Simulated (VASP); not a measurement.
Level of theory: PBEsol GGA, VASP's PBE PAW potentials (set 64) (plane waves; VASP).

VASP input:

### POSCAR
```
HfO2
1
   -0.0000000000     2.4060815974     2.4060815974
    2.4060815974     0.0000000000     2.4060815974
    2.4060815974     2.4060815974     0.0000000000
Hf O
1 2
Direct
  1.0000000000   1.0000000000   0.0000000000
  0.2500000000   0.2500000000   0.2500000000
  0.7500000000   0.7500000000   0.7500000000
```

**INCAR**
```
PSTRESS = 450
ISMEAR = 0   # Gaussian
LWAVE = .False.
NSW = 40
LMAXMIX = 6   # l cut-off of mixed one-centre charges
SIGMA = 0.05
ISIF = 3   # ions, shape and volume
GGA = PS
SYSTEM = HfO2
ALGO = Normal
EDIFFG = -0.02   # ionic stop
EDIFF = 1E-6   # SCF stop (eV)
NELM = 100   # most electronic steps
ENCUT = 620
IBRION = 2   # conjugate gradients
PREC = Accurate
LREAL = .False.
LCHARG = .False.
LASPH = .True.   # aspherical one-centre terms
```

KPOINTS:
```
Automatic mesh
0
Gamma
8 8 8
0 0 0
```

POTCAR, in this order: Hf_pv O (PBE.64 set). Program: vasp_std.

Unless said otherwise, spin-orbit coupling is left out, though it shifts the bands of the heavy elements here.

Problem. Estimate the energy per atom (σ→0), band gap (on the k-mesh).

Solution. 
```yaml
energy per atom (σ→0): -10.387 eV/atom
band gap (on the k-mesh): 4.07 eV
```

File OSZICAR:
```
...
DAV:   7    -0.311844653190E+02    0.87882E-01   -0.60743E-01  1094   0.753E+00    0.303E+01
DAV:   8    -0.311652237768E+02    0.19242E-01   -0.68004E-02  1080   0.302E+00    0.392E+00
DAV:   9    -0.311613732763E+02    0.38505E-02   -0.16484E-02  1136   0.114E+00    0.157E+00
DAV:  10    -0.311612269474E+02    0.14633E-03   -0.23984E-03  1045   0.413E-01    0.230E-01
DAV:  11    -0.311612164964E+02    0.10451E-04   -0.16195E-04  1066   0.114E-01    0.141E-01
DAV:  12    -0.311612157998E+02    0.69658E-06   -0.15184E-05  1073   0.329E-02    0.150E-02
DAV:  13    -0.311612159948E+02   -0.19499E-06   -0.94651E-07   796   0.857E-03
   1 F= -.23336601E+02 E0= -.23336601E+02  d E =-.233366E+02
```

The compound is HfO2 in the fluorite structure, the high-temperature cubic form, which is unstable at 0 K and ambient pressure, where the monoclinic form is the stable one. It was relaxed first under an external pressure of 45 GPa.
